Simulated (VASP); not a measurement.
# Na2TiSb2O (a cell with a defect) in VASP: single point with PBE+U

Aim: the single point of Na2TiSb2O (a cell with a defect) with PBE+U.

All numbers are computed with VASP 6.6.1; they aren't measurements. Logs are shortened: lines on timing, memory, paths and dates and some standing lists are left out, and cuts for length are marked.

## (1) Starting point

The cell holds a defect, 6 atoms: a = 4.152 Å, b = 4.167 Å, c = 8.802 Å, α = 76.23°, β = 76.40°, γ = 89.97°.

The cell was built by a generator and needn't be a form met in nature.

## (2) Single point, PBE+U, collinear spin, zero start

The input, INCAR:

```
SYSTEM = Na2TiSb2O
PREC = Accurate ; ENCUT = 520
EDIFF = 1E-6 ; ISMEAR = -1
SIGMA = 0.1 ; LREAL = .False.
LASPH = .True. ; NELM = 150
ALGO = Fast ; ISIF = 2
LWAVE = .False. ; LCHARG = .False.
ISPIN = 2 ; MAGMOM = 0 0 0 0 0 0
LORBIT = 11 ; LMAXMIX = 4
LDAU = .True. ; LDAUTYPE = 2
LDAUL = -1 -1 2 -1 ; LDAUU = 0 0 1.3 0
LDAUJ = 0 0 0 0 ; LDAUPRINT = 1
GGA = PE ; NBANDS = 34
```

The input, KPOINTS:

```
Automatic mesh
0
Gamma
  5 5 2
  0.5 0.5 0
```

The input, POSCAR:

```
Na2TiSb2O
1.0
    0.0010530000      4.1518980000      0.0018100000
    4.1668570000      0.0010530000     -0.0025590000
    2.0890560000      2.0728660000     -8.2951280000
Sb Na Ti O
2 2 1 1
Direct
    0.0977790000      0.1227250000      0.7405130000
    0.8397790000      0.8954480000      0.2338100000
    0.3507640000      0.3350270000      0.3587050000
    0.7107210000      0.6888230000      0.6144920000
    0.0407990000      0.4526930000      0.0035630000
    0.4922890000      0.5654600000      0.9724710000
```

Potentials or basis: VASP PAW PBE potentials, release 64 (Sb, Na_pv, Ti_sv, O).

Started as:

```console
cat potpaw_PBE.64/Sb/POTCAR potpaw_PBE.64/Na_pv/POTCAR potpaw_PBE.64/Ti_sv/POTCAR potpaw_PBE.64/O/POTCAR > POTCAR
mpirun -np 1 vasp_std > vasp.out
```

OUTCAR:

```text
SYSTEM = Na2TiSb2O
   PREC = Accurate
   ENCUT = 520
   EDIFF = 1E-6
   ISMEAR = -1
   LREAL = .False.
   LASPH = .True.
   NELM = 150
   ISIF = 2
   ISPIN = 2
   LORBIT = 11
   GGA = PE

 ion  position               nearest neighbor table
   1  0.098  0.123  0.741-   5 2.93   4 2.98   4 2.99   5 3.14   3 3.18   4 3.26   4 3.27
   2  0.840  0.895  0.234-   5 2.68   3 2.92   3 2.93   5 3.03   4 3.17
   3  0.351  0.335  0.359-   2 2.92   2 2.93   1 3.18
   4  0.711  0.689  0.614-   1 2.98   1 2.99   2 3.17   1 3.26   1 3.27
   5  0.041  0.453  0.004-   6 1.87   6 2.39   2 2.68   1 2.93   2 3.03   1 3.14
   6  0.492  0.565  0.972-   5 1.87   5 2.39

  LATTYP: Found a triclinic cell.
 ALAT       =    10.5825505983
 B/A-ratio  =     0.3923343895
 C/A-ratio  =     0.3937479798
 COS(alpha) =     0.0005060595
 COS(beta)  =     0.1962085079
 COS(gamma) =     0.5892838722

  Lattice vectors:

 A1 = (  -2.0799070000,  -6.2319830000,  -8.2961890000)
 A2 = (  -0.0010530000,  -4.1518980000,  -0.0018100000)
 A3 = (  -4.1668570000,  -0.0010530000,   0.0025590000)

Analysis of symmetry for initial positions (statically):
=====================================================================
 Subroutine PRICEL returns:
 Original cell was already a primitive cell.

 Routine SETGRP: Setting up the symmetry group for a
 triclinic supercell.

 Subroutine GETGRP returns: Found  1 space group operations
 (whereof  1 operations were pure point group operations)
 out of a pool of  2 trial point group operations.

The static configuration has the point symmetry C_1 .

Analysis of symmetry for dynamics (positions and initial velocities):
=====================================================================
 Subroutine PRICEL returns:
 Original cell was already a primitive cell.

 Routine SETGRP: Setting up the symmetry group for a
 triclinic supercell.

 Subroutine GETGRP returns: Found  1 space group operations
 (whereof  1 operations were pure point group operations)
 out of a pool of  2 trial point group operations.

The dynamic configuration has the point symmetry C_1 .

Analysis of structural, dynamic, and magnetic symmetry:
=====================================================================
 Subroutine PRICEL returns:
 Original cell was already a primitive cell.

 Routine SETGRP: Setting up the symmetry group for a
 triclinic supercell.

 Subroutine GETGRP returns: Found  1 space group operations
 (whereof  1 operations were pure point group operations)
 out of a pool of  2 trial point group operations.

The overall configuration has the point symmetry C_1 .

 Subroutine INISYM returns: Found  1 space group operations
 (whereof  1 operations are pure point group operations),
 and found     1 'primitive' translations

----------------------------------------------------------------------------------------

                                     Primitive cell

  volume of cell :     143.5022

  direct lattice vectors                    reciprocal lattice vectors
     0.001053000  4.151898000  0.001810000    -0.000023904  0.240827475  0.060174255
     4.166857000  0.001053000 -0.002559000     0.240026169 -0.000087218  0.060426713
     2.089056000  2.072866000 -8.295128000    -0.000074052  0.000052576 -0.120558202

  length of vectors
     4.151898528  4.166857919  8.801708752     0.248231372  0.247515570  0.120558236

  position of ions in fractional coordinates (direct lattice)
     0.097779000  0.122725000  0.740513000
     0.839779000  0.895448000  0.233810000
     0.350764000  0.335027000  0.358705000
     0.710721000  0.688823000  0.614492000
     0.040799000  0.452693000  0.003563000
     0.492289000  0.565460000  0.972471000

[... 98 lines left out ...]
   IMIX   =      4    mixing-type and parameters
     AMIX     =   0.40;   BMIX     =  1.00
     AMIX_MAG =   1.60;   BMIX_MAG =  1.00
  volume/ion in A,a.u.               =      23.92       161.40
  Fermi-wavevector in a.u.,A,eV,Ry     =   1.086939  2.054017 16.074413  1.181436
  Thomas-Fermi vector in A             =   2.223087
   LORBIT       =     11    0 simple, 1 ext, 2 COOP (PROOUT), +10 PAW based schemes
 LDA+U is selected, type is set to LDAUTYPE =  2
   angular momentum for each species LDAUL =    -1   -1    2   -1
   U (eV)           for each species LDAUU =   0.0  0.0  1.3  0.0
   J (eV)           for each species LDAUJ =   0.0  0.0  0.0  0.0
   GGA     = PE    functional components
   LHFCALC =     F    Hartree Fock is set to
   AEXX    =    0.0000 exact exchange contribution
   IVDW    =     0    specifies the selected vdW correction
   LEPSILON=     F    determine dielectric tensor
   LRPA    =     F    only Hartree local field effects (RPA)
 spin polarized calculation
 RMM-DIIS sequential band-by-band and
  energy-cutoff  :      520.00
  volume of cell :      143.50
 maximum number of plane-waves:      3877
   NGX = 15   NGY = 15   NGZ = 33

 number of electron      42.0000012 magnetization      -0.0000007

atom =   5  type =  3  l = 2

 onsite density matrix

spin component  1

  0.1251  0.0060 -0.0161  0.0047 -0.0090
  0.0060  0.1316 -0.0061  0.0069 -0.0140
 -0.0161 -0.0061  0.1478  0.0040  0.0620
  0.0047  0.0069  0.0040  0.2946  0.0050
 -0.0090 -0.0140  0.0620  0.0050  0.1911

spin component  2

  0.1251  0.0060 -0.0161  0.0047 -0.0090
  0.0060  0.1316 -0.0061  0.0069 -0.0140
 -0.0161 -0.0061  0.1478  0.0040  0.0620
  0.0047  0.0069  0.0040  0.2946  0.0050
 -0.0090 -0.0140  0.0620  0.0050  0.1911

 occupancies and eigenvectors

  o =  0.1003  v =  0.0000  0.0000  0.0000  0.0000  0.0000  0.3508 -0.1450  0.7699 -0.0060 -0.5129      0.0000  0.0000  0.0000  0.0000  0.0000  0.0000  0.0000  0.0000  0.0000  0.0000
  o =  0.1003  v =  0.3508 -0.1450  0.7699 -0.0060 -0.5129  0.0000  0.0000  0.0000  0.0000  0.0000      0.0000  0.0000  0.0000  0.0000  0.0000  0.0000  0.0000  0.0000  0.0000  0.0000
  o =  0.1244  v =  0.8424 -0.3735 -0.2656 -0.0099  0.2832  0.0000  0.0000  0.0000  0.0000  0.0000      0.0000  0.0000  0.0000  0.0000  0.0000  0.0000  0.0000  0.0000  0.0000  0.0000
  o =  0.1244  v =  0.0000  0.0000  0.0000  0.0000  0.0000  0.8424 -0.3736 -0.2656 -0.0099  0.2832      0.0000  0.0000  0.0000  0.0000  0.0000  0.0000  0.0000  0.0000  0.0000  0.0000
  o =  0.1305  v = -0.3786 -0.9034 -0.1051  0.0565 -0.1619  0.0000  0.0000  0.0000  0.0000  0.0000      0.0000  0.0000  0.0000  0.0000  0.0000  0.0000  0.0000  0.0000  0.0000  0.0000
  o =  0.1305  v =  0.0000  0.0000  0.0000  0.0000  0.0000 -0.3787 -0.9034 -0.1051  0.0565 -0.1620      0.0000  0.0000  0.0000  0.0000  0.0000  0.0000  0.0000  0.0000  0.0000  0.0000
  o =  0.2395  v = -0.1535 -0.1485  0.5680 -0.0809  0.7907  0.0000  0.0000  0.0000  0.0000  0.0000      0.0000  0.0000  0.0000  0.0000  0.0000  0.0000  0.0000  0.0000  0.0000  0.0000
  o =  0.2395  v =  0.0000  0.0000  0.0000  0.0000  0.0000 -0.1535 -0.1485  0.5681 -0.0809  0.7907      0.0000  0.0000  0.0000  0.0000  0.0000  0.0000  0.0000  0.0000  0.0000  0.0000
  o =  0.2955  v =  0.0000  0.0000  0.0000  0.0000  0.0000  0.0195  0.0346  0.0541  0.9951  0.0732      0.0000  0.0000  0.0000  0.0000  0.0000  0.0000  0.0000  0.0000  0.0000  0.0000
  o =  0.2955  v =  0.0195  0.0346  0.0541  0.9951  0.0732  0.0000  0.0000  0.0000  0.0000  0.0000      0.0000  0.0000  0.0000  0.0000  0.0000  0.0000  0.0000  0.0000  0.0000  0.0000

 number of electron      42.0000012 magnetization       0.0000020

 Free energy of the ion-electron system (eV)
  ---------------------------------------------------
  ext. energy  EPLUGINS =         0.00000000
  ---------------------------------------------------
  free energy    TOTEN  =       -26.80514752 eV

  energy without entropy =      -26.70305428  energy(sigma->0) =      -26.75410090

 E-fermi :   3.6787     XC(G=0):  -8.9102

 val. band max:        3.6689112764   @ k =   0.5000   0.1000   0.5000
 cond. band min:       3.6828848846   @ k =  -0.1000   0.1000   0.0000
 fundamental gap:      0.0139736082
 Fermi energy:         3.6786898325

 spin component 1

 k-point     1 :       0.1000    0.1000   -0.0000
  band No.  band energies     occupation
      1     -54.1033      1.00000
      2     -30.3839      1.00000
      3     -30.3220      1.00000
      4     -30.2593      1.00000
      5     -20.0591      1.00000
      6     -20.0508      1.00000
[... 1721 lines left out ...]
     32      10.5675      0.00000
     33      10.8285      0.00000

 [... further k-points ...]

 [bands above 33 left out]

------------------------ aborting loop because EDIFF is reached ----------------------------------------

  FORCE on cell =-STRESS in cart. coord.  units (eV):
  Direction    XX          YY          ZZ          XY          YZ          ZX
  --------------------------------------------------------------------------------------
  -------------------------------------------------------------------------------------
  Total        2.0558283     -8.7769695      0.4077296     -0.6589336     -0.2970417      0.9791358
  in kB       22.9529722    -97.9933687      4.5522320     -7.3568813     -3.3164201     10.9318842
  external PRESSURE =     -23.4960548 kB  Pullay stress =       0.0000000 kB

 VOLUME and BASIS-vectors are now :
 -----------------------------------------------------------------------------
  energy-cutoff  :      520.00
  volume of cell :      143.50
      direct lattice vectors                 reciprocal lattice vectors
     0.001053000  4.151898000  0.001810000    -0.000023904  0.240827475  0.060174255
     4.166857000  0.001053000 -0.002559000     0.240026169 -0.000087218  0.060426713
     2.089056000  2.072866000 -8.295128000    -0.000074052  0.000052576 -0.120558202

 POSITION                                       TOTAL-FORCE (eV/Angst)
 -----------------------------------------------------------------------------------
      2.05845      1.94108     -6.14279         0.102635      0.468516     -0.568381
      4.22053      3.97228     -1.94026        -0.614167      0.637241     -0.020928
      2.14573      2.20024     -2.97573        -0.014613     -0.535753     -0.010520
      4.15468      4.22533     -5.09777         0.028923     -0.371035     -0.197800
      1.89379      0.17726     -0.03064         1.726369      1.253977      1.580313
      4.38826      4.06033     -8.06733        -1.229146     -1.452946     -0.782683
 -----------------------------------------------------------------------------------
    total drift:                                0.000593     -0.004422      0.000320

  FREE ENERGIE OF THE ION-ELECTRON SYSTEM (eV)
  ---------------------------------------------------
  free  energy   TOTEN  =       -26.8051475202 eV

  energy  without entropy=      -26.7030542779  energy(sigma->0) =      -26.75410090

 total charge

# of ion       s       p       d       tot
------------------------------------------
    1        1.174   1.238   0.009   2.421
    2        1.159   1.323   0.011   2.493
    3        0.077   5.992   0.000   6.069
    4        0.076   5.989   0.000   6.065
    5        2.184   6.122   1.760  10.066
    6        1.578   3.325   0.000   4.904
--------------------------------------------------
tot          6.248  23.990   1.780  32.017

 magnetization (x)

# of ion       s       p       d       tot
------------------------------------------
    1       -0.000  -0.000  -0.000  -0.000
    2        0.000   0.000  -0.000   0.000
    3       -0.000   0.000   0.000   0.000
    4       -0.000   0.000   0.000   0.000
    5       -0.000   0.000  -0.000  -0.000
    6       -0.000   0.000   0.000   0.000
--------------------------------------------------
tot         -0.000   0.000  -0.000   0.000
```

Wall time 6.2 min (1 thread of AMD EPYC 9R45 (Zen 5), shared host); peak memory 0.42 GiB.

What came out:

```
Free energy                                           : -26.8051 eV
Pressure                                              : -2.3 GPa
Largest force                                         : 2.655 eV/Å
Band gap on the k mesh                                : none (metal or under the smearing width)
Net moment                                            : 0.00 μB per cell
Valence electrons inside the program's atomic spheres : Sb 2.42, 2.49; Na 6.07; Ti 10.07; O 4.90
```

Forces in eV/Å, atoms in the order of the input:
```
Sb   0.103  0.469 -0.568
Sb  -0.614  0.637 -0.021
Na  -0.015 -0.536 -0.011
Na   0.029 -0.371 -0.198
Ti   1.726  1.254  1.580
O   -1.229 -1.453 -0.783
```

Levels at points of the mesh, in eV from the Fermi level:
Spin up:
| k point | band 19 | band 20 | band 21 | band 22 | band 23 | band 24 |
| --- | --- | --- | --- | --- | --- | --- |
| (0.50, 0.50, 0.00) | -1.56 | -1.28 | -0.91 | -0.75 | 1.40 | 2.04 |
| (0.50, 0.50, 0.50) | -1.50 | -1.24 | -0.86 | -0.74 | 1.41 | 1.78 |
Spin down:
```tsv
k point	band 18	band 19	band 20	band 21	band 22	band 23	band 24	band 25
(0.50, 0.50, 0.00)	-1.98	-1.56	-1.28	-0.91	-0.75	1.40	2.04	2.24
(0.50, 0.50, 0.50)	-2.03	-1.50	-1.24	-0.86	-0.74	1.41	1.78	2.34
```

Eigenvalues of the final occupation matrices:
```tsv
site	spin	trace	eigenvalues
site 5 d	1	0.89	0.10 0.12 0.13 0.24 0.30
site 5 d	2	0.89	0.10 0.12 0.13 0.24 0.30
```

Caveat: the k mesh is coarse (spacing up to 0.38 Å⁻¹), so the values aren't converged.
